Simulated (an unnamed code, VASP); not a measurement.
# SnSe2: VASP beside the unnamed code, part 2 of 2

One calculation is typed for both programs; each brings its own data sets. How far apart do they land? Of the first pair: The structure shown is the start of the unnamed-code relaxation below; VASP solves that cell, so the two are compared at the walk's first step.

VASP 6.6.1 and the unnamed code.

So far: Starting point; the unnamed code: relaxation, PBE with D3(BJ); VASP: single point, PBE with D3(BJ), start cell, pair 1.

### 3. VASP: single point, PBE with D3(BJ), start cell, pair 1 (continued)

Level of this step: PBE with D3(BJ); plane waves and PAW (Se, Sn_d) (VASP).

Numbers of over 12 decimals in the logs are rounded to 6 here.

OUTCAR, selected parts (step 3):

```text
ion  position               nearest neighbor table
   1  0.333  0.667  0.000-   3 2.73   3 2.73   3 2.73
   2  0.667  0.333  0.518-   3 2.73   3 2.73   3 2.73
   3  0.000  0.000  0.259-   1 2.73   2 2.73   1 2.73   1 2.73   2 2.73   2 2.73

  LATTYP: Found a hexagonal cell.
 ALAT       =     3.8400000000
 C/A-ratio  =     1.5989583333

 Subroutine GETGRP returns: Found 12 space group operations
 (whereof  6 operations were pure point group operations)

The static configuration has the point symmetry C_3v.
 The point group associated with its full space group is D_3d.

 Found     35 irreducible k-points:

   k-points           NKPTS =     35   k-points in BZ     NKDIM =     35   number of bands    NBANDS=     19

   dimension x,y,z NGX =    28 NGY =   28 NGZ =   40
   dimension x,y,z NGXF=    56 NGYF=   56 NGZF=   80

   ENCUT  =  400.0 eV  29.40 Ry    5.42 a.u.   6.26  6.26 10.01*2*pi/ulx,y,z

   NELECT =      26.0000    total number of electrons

 k-points in reciprocal lattice and weights: Automatic mesh
   0.00000000  0.00000000  0.00000000       0.004
   0.12500000  0.00000000  0.00000000       0.023
   0.25000000  0.00000000  0.00000000       0.023
   0.37500000  0.00000000  0.00000000       0.023
   0.50000000  0.00000000  0.00000000       0.012
   0.12500000  0.12500000  0.00000000       0.023
   0.25000000  0.12500000  0.00000000       0.047
   0.37500000  0.12500000  0.00000000       0.047
   0.25000000  0.25000000  0.00000000       0.023
[...]
0.25000000  0.25000000  0.50000000       0.023
   0.37500000  0.25000000  0.50000000       0.023

 average (electrostatic) potential at core
       1 -53.5090       2 -53.5090       3-102.8120

 E-fermi :   4.3917

 k-point     1 :       0.0000    0.0000    0.0000
  band No.  band energies     occupation
    ...
      9       3.4672      2.00000
     10       3.4672      2.00000
     11       3.6888      2.00000
     12       3.6888      2.00000
     13       3.9699      2.00000
     14       4.9231      0.00000
     15       7.0881      0.00000
     16       8.6512      0.00000
     17       8.6512      0.00000
     18      12.1552      0.00000
    ...

 k-point     2 :       0.1250    0.0000    0.0000
  band No.  band energies     occupation
    ...
      9       2.0456      2.00000
     10       2.9063      2.00000
     11       2.9220      2.00000
     12       3.9401      2.00000
     13       4.0441      2.00000
     14       5.9526      0.00000
     15       7.7081      0.00000
     16       8.3878      0.00000
     17       8.8948      0.00000
     18      11.6707      0.00000
    ...

 k-point     3 :       0.2500    0.0000    0.0000
  band No.  band energies     occupation
    ...
      9       0.5953      2.00000
     10       1.7371      2.00000
     11       2.2240      2.00000
     12       3.7934      2.00000
     13       3.9443      2.00000
     14       5.9339      0.00000
     15       7.8624      0.00000
     16       9.2239      0.00000
     17       9.5110      0.00000
     18      10.4813      0.00000
    ...

 Edisp (eV)   -1.06664

  Total      -0.07100    -0.07100    -0.07375    -0.00000     0.00000     0.00000
  in kB      -1.45075    -1.45075    -1.50689    -0.00000     0.00000     0.00000
  external pressure =       -1.47 kB  Pullay stress =        0.00 kB

  energy-cutoff  :      400.00
  volume of cell :       78.41
      direct lattice vectors                 reciprocal lattice vectors
     3.840000000  0.000000000  0.000000000     0.260416667  0.150351612  0.000000000
    -1.920000000  3.325538000  0.000000000     0.000000000  0.300703225  0.000000000
     0.000000000  0.000000000  6.140000000     0.000000000  0.000000000  0.162866450

 POSITION                                       TOTAL-FORCE (eV/Angst)
 -----------------------------------------------------------------------------------
      0.00000      2.21702      0.00000         0.000000      0.000000     -0.082020
      1.92000      1.10851      3.18000        -0.000000     -0.000000      0.082020
      0.00000      0.00000      1.59000         0.000000      0.000000      0.000000
 -----------------------------------------------------------------------------------
    total drift:                                0.000000      0.000000     -0.000157

  FREE ENERGIE OF THE ION-ELECTRON SYSTEM (eV)
  ---------------------------------------------------
  free  energy   TOTEN  =       -12.8928844741 eV

  energy  without entropy=      -12.8928844741  energy(sigma->0) =      -12.89288447

 total charge
# of ion       s       p       d       tot
------------------------------------------
    1        1.486   2.301   0.027   3.814
    2        1.486   2.301   0.027   3.814
    3        1.064   1.006  10.091  12.161
--------------------------------------------------
tot          4.036   5.608  10.145  19.790

[... 3 further parts left out ...]
```

The run ends at a pressure of -0.15 GPa, with forces up to 0.082 eV/Å.

### 4. Comparison

Known differences besides the potentials themselves: fixed occupations in the unnamed code, narrow Gaussian smearing in VASP; the data sets hold 46 valence electrons in the unnamed code (on its default PAW (the set named soft_2) files) and 26 in VASP; the cutoff is 420 eV in the unnamed code and 400 eV in VASP. Total energies have different zeros and are not compared.

Forces (eV/Å; atoms numbered as in POSCAR):

```
atom       unnamed x, y, z          VASP x, y, z
 Se1  0.000, 0.000, -0.069  0.000, 0.000, -0.082
 Se2   0.000, 0.000, 0.069   0.000, 0.000, 0.082
 Sn3   0.000, 0.000, 0.000   0.000, 0.000, 0.000
```

The forces differ by 6.3 meV/Å r.m.s., which is 16.4 % of the r.m.s. force of 0.039 eV/Å (both taken over all components).

### 5. The unnamed code: relaxation, PBE with D3(BJ)

This run makes the geometry at which the two programs are then compared. The cell compared in this pair holds 76.72 Å³, against 78.41 Å³ for the pair before.

The structure compared here is the end of the unnamed-code relaxation.

This is the run of step 2 again, met here at its other cell.

### 6. VASP: single point, PBE with D3(BJ), cell relaxed in part, pair 2

The same cell, functional and mesh now go to VASP, with its own data sets.

INCAR

```
SYSTEM = SnSe2
PREC = Accurate
ENCUT = 500
EDIFF = 1E-06
NELM = 120
ISMEAR = 0
SIGMA = 0.01
LREAL = .FALSE.
ALGO = Normal
GGA = PE
IVDW = 12
NBANDS = 19
LORBIT = 11
LWAVE = .FALSE.
LCHARG = .FALSE.
ISIF = 2
LASPH = .TRUE.
GGA_COMPAT = .FALSE.
EFERMI = MIDGAP
```

POSCAR

```
SnSe2
1.0
    3.8400000000      0.0000000000      0.0000000000
   -1.9200000000      3.3255375505      0.0000000000
    0.0000000000      0.0000000000      6.0079649868
Se Sn
2 1
Direct
    0.3333333333      0.6666666667      0.9937024669
    0.6666666667      0.3333333333      0.5242128425
    0.0000000000      0.0000000000      0.2589576547
```

KPOINTS

```
Automatic mesh
0
Gamma
8 8 4
0 0 0
```

The projector-augmented-wave data sets are Se and Sn_d (PBE family, release 64).

The run is started by

```
$ mpirun -np 1 vasp_std
```

The program printed:

```text
[... set-up lines as in an earlier step ...]
 entering main loop
       N       E                     dE             d eps       ncg     rms          rms(c)
DAV:   1     0.202390994351E+03    0.20239E+03   -0.12377E+04  1347   0.155E+03
DAV:   2     0.104216677294E+02   -0.19197E+03   -0.18603E+03  1435   0.377E+02
DAV:   3    -0.113450005988E+02   -0.21767E+02   -0.21209E+02  1647   0.116E+02
DAV:   4    -0.120409723265E+02   -0.69597E+00   -0.69489E+00  1558   0.217E+01
[...]
DAV:  10    -0.118049699336E+02   -0.83856E-05   -0.12169E-04  1699   0.760E-02    0.328E-02
DAV:  11    -0.118049990248E+02   -0.29091E-04   -0.45953E-05  1384   0.392E-02    0.859E-03
DAV:  12    -0.118049990232E+02    0.15875E-08   -0.23389E-06  1412   0.116E-02
   1 F= -.12896915E+02 E0= -.12896915E+02  d E =0.000000E+00
```

Hardware: 1 MPI rank of Intel Xeon Platinum 8375C at 2.90GHz (Ice Lake), shared host.

OUTCAR, selected parts (step 6):

```text
 Edisp (eV)   -1.09192

  Total       0.02970     0.02970     0.03034     0.00000     0.00000     0.00000
  in kB       0.62031     0.62031     0.63354     0.00000     0.00000     0.00000
  external pressure =        0.62 kB  Pullay stress =        0.00 kB

 POSITION                                       TOTAL-FORCE (eV/Angst)
 -----------------------------------------------------------------------------------
     -0.00000      2.21703      5.97013        -0.000000      0.000000     -0.014044
      1.92000      1.10851      3.14945         0.000000     -0.000000      0.014044
      0.00000      0.00000      1.55581        -0.000000      0.000000      0.000000
 -----------------------------------------------------------------------------------
    total drift:                                0.000000      0.000000      0.000054

  FREE ENERGIE OF THE ION-ELECTRON SYSTEM (eV)
  ---------------------------------------------------
  free  energy   TOTEN  =       -12.8969149865 eV

  energy  without entropy=      -12.8969149865  energy(sigma->0) =      -12.89691499

[... 1 part as in an earlier step ...]

[... 2 further parts left out ...]
[key lines of the parts left out:]
E-fermi :   4.6912
```

The run ends at a pressure of 0.06 GPa, with forces up to 0.014 eV/Å.

### 7. Differences

What differs besides the data sets and the points named for the pairs above, as far as they apply: the data sets hold 46 valence electrons in the unnamed code (on its default PAW (the set named soft_2) files) and 26 in VASP; the cutoff is 420 eV in the unnamed code and 500 eV in VASP; the unnamed code's pressure holds a Pulay correction, VASP's none. Total energies have different zeros and are not compared.

The two programs side by side:

```
              quantity  unnamed  VASP  difference
        pressure (GPa)   -0.01   0.06       -0.07
gap on the k mesh (eV)   0.583  0.577      +0.006
```

The largest component of a force difference here is 14 meV/Å. A gap on the mesh is an upper bound, since the band edges may lie between its points.

### 8. What came out

```json
{
  "r.m.s. force difference (single point, PBE with D3(BJ), start cell, pair 1)": "6.3 meV/Å",
  "difference in gap on the k mesh (single point, PBE with D3(BJ), cell relaxed in part, pair 2)": "0.0060 eV",
  "r.m.s. force difference (single point, PBE with D3(BJ), cell relaxed in part, pair 2)": "6.4 meV/Å"
}
```

In words: The r.m.s. force difference is 6.4 meV/Å (single point, PBE with D3(BJ), cell relaxed in part, pair 2), within the 12 meV/Å picked in this series as the mark of a large difference. The data sets hold unlike numbers of valence electrons (46 in the unnamed code and 26 in VASP), so part of the differences may come from the potentials. How closely two codes agree says nothing of how well the functional describes the real material.

[Lines on the potential files, build, host, timing and source positions are cut from VASP's logs without a mark.]

[Logs are printed without paths, hosts, clocks, repeated set-up lines and the standing remarks that a program may print on its own settings, such as how far it seeks lower states.]

[Hosts, paths, dates, database ids (printed as entryN), source tags and the programs' standing remarks are cut or masked in the printed files.]

[VASP runs that did not converge can be left out without a line of their own.]
